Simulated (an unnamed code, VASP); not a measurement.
# Cross-check of Ga4SbAs3 between VASP and the unnamed code, part 2 of 3

Aim: how closely do two programs agree when they are given the same cell, functional and k mesh? The cell is generated by rule, not measured, and may not be a known phase. The cell is taken from a series of runs on this material, whose earlier steps may have relaxed, scaled, displaced or heated it; both programs get it as it stands.

VASP 6.6.1 and the unnamed code.

So far: The structure; the unnamed code: relaxation of cell and atoms, LDA, pair 1.

### 3. VASP: relaxation of cell and atoms, LDA, pair 1

Level of this step: LDA; plane waves and PAW (Ga_d, As, Sb); invented cell (VASP).

The same cell, functional (in two slightly different forms), mesh and smearing now go to VASP, with its own data sets.

Lines of VASP's logs that name or quote its potential files are left out.

INCAR reads:

```
SYSTEM = Ga4SbAs3
PREC = Accurate
ENCUT = 500
EDIFF = 1E-07
NELM = 120
ISMEAR = 0
SIGMA = 0.02
LREAL = .FALSE.
ALGO = Normal
GGA = PW92
NBANDS = 44
LORBIT = 11
LWAVE = .FALSE.
LCHARG = .FALSE.
ISIF = 3
IBRION = 2
NSW = 80
EDIFFG = -0.005
LASPH = .TRUE.
GGA_COMPAT = .FALSE.
NELMIN = 4
KPAR = 2
```

POSCAR reads:

```
Ga4SbAs3
1.0
    5.7188570000      0.0000000000      0.0000000000
    0.0000000000      5.7188570000      0.0000000000
    0.0000000000      0.0000000000      5.7188570000
Ga As Sb
4 3 1
Direct
    0.9915939496      0.9915939496      0.9915939496
    0.5084059630      0.5084059630      0.9915939496
    0.5084059630      0.9915939496      0.5084059630
    0.9915939496      0.5084059630      0.5084059630
    0.7499999563      0.7499999563      0.2499999563
    0.7499999563      0.2499999563      0.7499999563
    0.2499999563      0.7499999563      0.7499999563
    0.2499999563      0.2499999563      0.2499999563
```

KPOINTS reads:

```
Automatic mesh
0
Gamma
6 6 6
0 0 0
```

Potentials, in the order of the species: Ga_d, As and Sb (LDA family, release 64).

On the command line:

```sh
mpirun -np 2 vasp_std
```

Numbers of over 12 decimals in the logs are rounded to 6 here.

Log:

```text
[banner, memory and clock lines left out]
running    2 mpi-ranks, on    1 nodes
 distrk:  each k-point on    1 cores,    2 groups
 distr:  one band on    1 cores,    1 groups

 POSCAR found type information on POSCAR GaAsSb
 POSCAR found :  3 types and       8 ions
|                                                                             |
|               ----> ADVICE to this user running VASP <----                  |
|                                                                             |
|     You enforced a specific xc type in the INCAR file but a different       |
|     [... a line on the potential file left out ...]
|     I HOPE YOU KNOW WHAT YOU ARE DOING!                                     |
|                                                                             |

 LDA part: xc-table for (Slater(with rela. corr.)+PW92), standard interpolation
 POSCAR, INCAR and KPOINTS ok, starting setup
 FFT: planning ... GRIDC
 FFT: planning ... GRID_SOFT
 FFT: planning ... GRID
 WAVECAR not read
 entering main loop
       N       E                     dE             d eps       ncg     rms          rms(c)
DAV:   1     0.609821771967E+03    0.60982E+03   -0.32259E+04  1808   0.221E+03
DAV:   2     0.611075648099E+02   -0.54871E+03   -0.53393E+03  1896   0.562E+02
DAV:   3    -0.321818082492E+02   -0.93289E+02   -0.89784E+02  2064   0.169E+02
DAV:   4    -0.379827562264E+02   -0.58009E+01   -0.57447E+01  2120   0.416E+01
DAV:   5    -0.381806101515E+02   -0.19785E+00   -0.19700E+00  2232   0.750E+00    0.649E+00
DAV:   6    -0.375316554301E+02    0.64895E+00   -0.98222E-01  2404   0.104E+01    0.380E+00
DAV:   7    -0.373748982623E+02    0.15676E+00   -0.55122E-01  2032   0.310E+00    0.865E-01
DAV:   8    -0.373682475345E+02    0.66507E-02   -0.87326E-02  2092   0.288E+00    0.239E-01
DAV:   9    -0.373681437081E+02    0.10383E-03   -0.10918E-02  2580   0.111E+00    0.119E-01
DAV:  10    -0.373681622519E+02   -0.18544E-04   -0.94551E-04  2124   0.218E-01    0.589E-02
DAV:  11    -0.373681788379E+02   -0.16586E-04   -0.15897E-04  2216   0.984E-02    0.941E-03
DAV:  12    -0.373681802111E+02   -0.13732E-05   -0.34283E-05  1872   0.461E-02    0.122E-02
DAV:  13    -0.373681805853E+02   -0.37425E-06   -0.37938E-06  2468   0.183E-02    0.470E-03
DAV:  14    -0.373681799898E+02    0.59550E-06   -0.15193E-06  2196   0.101E-02    0.139E-03
DAV:  15    -0.373681799789E+02    0.10969E-07   -0.45762E-07  1740   0.317E-03
   1 F= -.37368180E+02 E0= -.37368147E+02  d E =-.373682E+02
 curvature:   0.00 expect dE= 0.000E+00 dE for cont linesearch  0.000E+00
 trial: gam= 0.00000 g(F)=  0.585E-07 g(S)=  0.105E-02 ort = 0.000E+00 (trialstep = 0.100E+01)
 search vector abs. value=  0.105E-02
 bond charge predicted
       N       E                     dE             d eps       ncg     rms          rms(c)
DAV:   1    -0.373799017408E+02   -0.11722E-01   -0.16619E-01  2200   0.481E+00    0.617E-01
DAV:   2    -0.373711595689E+02    0.87422E-02   -0.22670E-02  2140   0.190E+00    0.287E-01
DAV:   3    -0.373687655374E+02    0.23940E-02   -0.37403E-03  2368   0.667E-01    0.570E-02
DAV:   4    -0.373685544447E+02    0.21109E-03   -0.66140E-04  2088   0.239E-01    0.280E-02
DAV:   5    -0.373685428765E+02    0.11568E-04   -0.31763E-05  2552   0.354E-02    0.257E-02
DAV:   6    -0.373685355235E+02    0.73530E-05   -0.18959E-05  2456   0.446E-02    0.792E-03
DAV:   7    -0.373685335155E+02    0.20080E-05   -0.49280E-06  2040   0.289E-02    0.275E-03
DAV:   8    -0.373685335520E+02   -0.36471E-07   -0.49080E-07  1640   0.381E-03
   2 F= -.37368534E+02 E0= -.37368466E+02  d E =-.353573E-03
 trial-energy change:   -0.000354  1 .order   -0.000316   -0.001052    0.000419
 step:   0.7439(harm=  0.7151)  dis= 0.00001  next Energy=   -37.368587 (dE=-0.407E-03)
 bond charge predicted
       N       E                     dE             d eps       ncg     rms          rms(c)
DAV:   1    -0.373693311294E+02   -0.79761E-03   -0.10835E-02  2176   0.122E+00    0.159E-01
DAV:   2    -0.373687555606E+02    0.57557E-03   -0.15072E-03  2112   0.496E-01    0.734E-02
DAV:   3    -0.373685991921E+02    0.15637E-03   -0.24013E-04  2364   0.168E-01    0.149E-02
DAV:   4    -0.373685852420E+02    0.13950E-04   -0.44251E-05  2088   0.614E-02    0.723E-03
DAV:   5    -0.373685845632E+02    0.67880E-06   -0.20432E-06  2392   0.893E-03    0.669E-03
DAV:   6    -0.373685840821E+02    0.48115E-06   -0.12904E-06  2000   0.120E-02    0.205E-03
DAV:   7    -0.373685839466E+02    0.13546E-06   -0.38766E-07  1692   0.812E-03    0.802E-04
DAV:   8    -0.373685839505E+02   -0.38817E-08   -0.48239E-08   996   0.114E-03
   3 F= -.37368584E+02 E0= -.37368525E+02  d E =-.403972E-03
 curvature:  -0.35 expect dE=-0.993E-07 dE for cont linesearch -0.611E-07
 trial: gam= 0.00000 g(F)=  0.110E-06 g(S)=  0.171E-06 ort =-0.135E-04 (trialstep = 0.949E+00)
 search vector abs. value=  0.281E-06
 reached required accuracy - stopping structural energy minimisation
```

From OUTCAR (step 3):

```text
ion  position               nearest neighbor table
   1  0.992  0.992  0.992-   5 2.45   6 2.45   7 2.45   8 2.56
   2  0.508  0.508  0.992-   5 2.45   6 2.45   7 2.45   8 2.56
   3  0.508  0.992  0.508-   5 2.45   6 2.45   7 2.45   8 2.56
   4  0.992  0.508  0.508-   5 2.45   6 2.45   7 2.45   8 2.56
   5  0.750  0.750  0.250-   1 2.45   2 2.45   3 2.45   4 2.45
   6  0.750  0.250  0.750-   1 2.45   2 2.45   3 2.45   4 2.45
   7  0.250  0.750  0.750-   1 2.45   2 2.45   3 2.45   4 2.45
   8  0.250  0.250  0.250-   1 2.56   2 2.56   3 2.56   4 2.56

  LATTYP: Found a simple cubic cell.
 ALAT       =     5.7188570000

 Subroutine GETGRP returns: Found 24 space group operations
 (whereof  6 operations were pure point group operations)

The static configuration has the point symmetry C_3v.
 The point group associated with its full space group is T_d .

 Found     20 irreducible k-points:

   k-points           NKPTS =     20   k-points in BZ     NKDIM =     20   number of bands    NBANDS=     44

   dimension x,y,z NGX =    42 NGY =   42 NGZ =   42
   dimension x,y,z NGXF=    84 NGYF=   84 NGZF=   84

   ENCUT  =  500.0 eV  36.75 Ry    6.06 a.u.  10.43 10.43 10.43*2*pi/ulx,y,z

   NELECT =      72.0000    total number of electrons

 k-points in reciprocal lattice and weights: Automatic mesh
   0.00000000  0.00000000  0.00000000       0.005
   0.16666667  0.00000000  0.00000000       0.028
   0.33333333  0.00000000  0.00000000       0.028
   0.50000000  0.00000000  0.00000000       0.014
   0.16666667  0.16666667  0.00000000       0.056
   0.33333333  0.16666667  0.00000000       0.111
   0.50000000  0.16666667  0.00000000       0.056
   0.33333333  0.33333333  0.00000000       0.056
   0.50000000  0.33333333  0.00000000       0.056
[...]
0.50000000  0.50000000  0.33333333       0.028
   0.50000000  0.50000000  0.50000000       0.005

 average (electrostatic) potential at core
       1 -67.1266       2 -67.1266       3 -67.1266       4 -67.1266       5 -53.4562
       6 -53.4562       7 -53.4562       8 -88.6183

 E-fermi :   4.3843

 k-point     1 :       0.0000    0.0000    0.0000
  band No.  band energies     occupation
    ...
     33       1.6380      2.00000
     34       4.3666      1.78902
     35       4.3666      1.78902
     36       4.3666      1.78902
     37       4.3911      0.63294
     38       5.6263      0.00000
     39       5.6263      0.00000
     40       5.6447      0.00000
     41       5.6447      0.00000
     42       5.6447      0.00000
    ...

 k-point     2 :       0.1667    0.0000    0.0000
  band No.  band energies     occupation
    ...
     32       1.6917      2.00000
     33       1.6917      2.00000
     34       3.0451      2.00000
     35       4.0132      2.00000
     36       4.0132      2.00000
     37       5.3222      0.00000
     38       5.6532      0.00000
     39       6.0806      0.00000
     40       6.1141      0.00000
     41       6.1800      0.00000
    ...

 k-point     3 :       0.3333    0.0000    0.0000
  band No.  band energies     occupation
    ...
     32       1.6726      2.00000
     33       2.0038      2.00000
     34       2.0038      2.00000
     35       3.3242      2.00000
     36       3.3242      2.00000
     37       5.5717      0.00000
     38       6.4608      0.00000
     39       6.5831      0.00000
     40       7.1054      0.00000
     41       7.3416      0.00000
    ...

  Total       -0.0030706     -0.0030706     -0.0030706     -0.0000000     -0.0000000     -0.0000000
  in kB       -0.0262175     -0.0262175     -0.0262175     -0.0000000     -0.0000000     -0.0000000
  external PRESSURE =      -0.0262175 kB  Pullay stress =       0.0000000 kB

  energy-cutoff  :      500.00
  volume of cell :      187.64
      direct lattice vectors                 reciprocal lattice vectors
     5.725043889 -0.000000000 -0.000000000     0.174671150 -0.000000000 -0.000000000
     0.000000000  5.725043889  0.000000000     0.000000000  0.174671150  0.000000000
     0.000000000 -0.000000000  5.725043889     0.000000000 -0.000000000  0.174671150

 POSITION                                       TOTAL-FORCE (eV/Angst)
 -----------------------------------------------------------------------------------
      5.67691      5.67691      5.67691         0.000436      0.000436      0.000436
      2.91066      2.91066      5.67691        -0.000436     -0.000436      0.000436
      2.91066      5.67691      2.91066        -0.000436      0.000436     -0.000436
      5.67691      2.91066      2.91066         0.000436     -0.000436     -0.000436
      4.29378      4.29378      1.43126         0.000000      0.000000      0.000000
      4.29378      1.43126      4.29378         0.000000      0.000000      0.000000
      1.43126      4.29378      4.29378         0.000000      0.000000      0.000000
      1.43126      1.43126      1.43126         0.000000      0.000000      0.000000
 -----------------------------------------------------------------------------------
    total drift:                                0.000000      0.000000      0.000000

  FREE ENERGIE OF THE ION-ELECTRON SYSTEM (eV)
  ---------------------------------------------------
  free  energy   TOTEN  =       -37.3685839505 eV

  energy  without entropy=      -37.3684656681  energy(sigma->0) =      -37.36852481

 reached required accuracy - stopping structural energy minimisation

 total charge
# of ion       s       p       d       tot
------------------------------------------
    1        0.902   0.816   9.988  11.706
    2        0.902   0.816   9.988  11.706
    3        0.902   0.816   9.988  11.706
    4        0.902   0.816   9.988  11.706
    5        1.221   1.583   0.032   2.835
    6        1.221   1.583   0.032   2.835
    7        1.221   1.583   0.032   2.835
    8        1.129   1.429   0.033   2.592
--------------------------------------------------
tot          8.400   9.442  40.081  57.922

[... 3 further parts left out ...]
```

CONTCAR:

```
Ga4SbAs3
   1.00000000000000
     5.7250438890528521   -0.0000000000000000   -0.0000000000000000
     0.0000000000000000    5.7250438890528521    0.0000000000000000
     0.0000000000000000   -0.0000000000000000    5.7250438890528521
  Ga              As              Sb
     4     3     1
Direct
     0.9915919546340003    0.9915919546340003    0.9915919546340003
     0.5084079579660031    0.5084079579660031    0.9915919546340003
     0.5084079579660031    0.9915919546340003    0.5084079579660031
     0.9915919546340003    0.5084079579660031    0.5084079579660031
     0.7499999563000017    0.7499999563000017    0.2499999563000017
     0.7499999563000017    0.2499999563000017    0.7499999563000017
     0.2499999563000017    0.7499999563000017    0.7499999563000017
     0.2499999563000017    0.2499999563000017    0.2499999563000017
```

The gap is under twice the smearing width, so the edge states are partly filled and the run can't tell a small gap from a semimetal.

### 4. Comparison

Known differences besides the potentials themselves: the data sets hold 112 valence electrons in the unnamed code (on its PAW soft_1 files) and 72 in VASP; the cutoff is 420 eV in the unnamed code and 500 eV in VASP; VASP's log shows a relativistic correction to its local exchange, the unnamed code's none; the unnamed code adds a Pulay correction to the stress that steers its cell, VASP none. Total energies have different zeros and are not compared.

Both answers:

```csv
quantity,unnamed code,VASP,difference
volume (Å³),186.99,187.64,-0.35 %
"edge a after relaxation, in the typed setting (Å)",5.718,5.725,-0.12 %
```

Our record labels this cell a metal in the unnamed code alone; each run is judged by its own test, so with a small gap or wide smearing the label says little about the levels.

[end of part 2 of 3]

[Lines on the potential files, build, host, timing and source positions are cut from VASP's logs without a mark.]

[Logs are printed without paths, hosts, clocks, repeated set-up lines and the standing remarks that a program may print on its own settings, such as how far it seeks lower states.]

[Hosts, paths, dates, database ids (printed as entryN), source tags and the programs' standing remarks are cut or masked in the printed files.]

[VASP runs that did not converge can be left out without a line of their own.]
